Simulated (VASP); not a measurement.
Input:

```yaml
crystal:
  lattice:
    - [3.83486, 0.00000, 0.00000]
    - [0.00000, 3.83486, 0.00000]
    - [0.00000, 0.00000, 3.83486]
  atoms:
    - { symbol: Tl, position: [0.00000, 0.00000, 0.00000] }
    - { symbol: Cl, position: [0.50000, 0.50000, 0.50000] }
```

Level of theory: PBE GGA, VASP's PBE PAW potentials (set 64) (plane waves; VASP). Settings: 480 eV cut-off, 6×6×6 Γ-centred mesh, Gaussian smearing of 0.050 eV, potentials Tl_d Cl.

Q: Give the stress tensor in GPa (positive for a compressed cell).

A: 
```
1.20  0.00  0.00
0.00  1.20  0.00
0.00  0.00  1.20
```
The pressure is its mean diagonal, 1.20 GPa.

The compound is TlCl in the CsCl type structure. This cell was strained or had an atom moved on purpose.
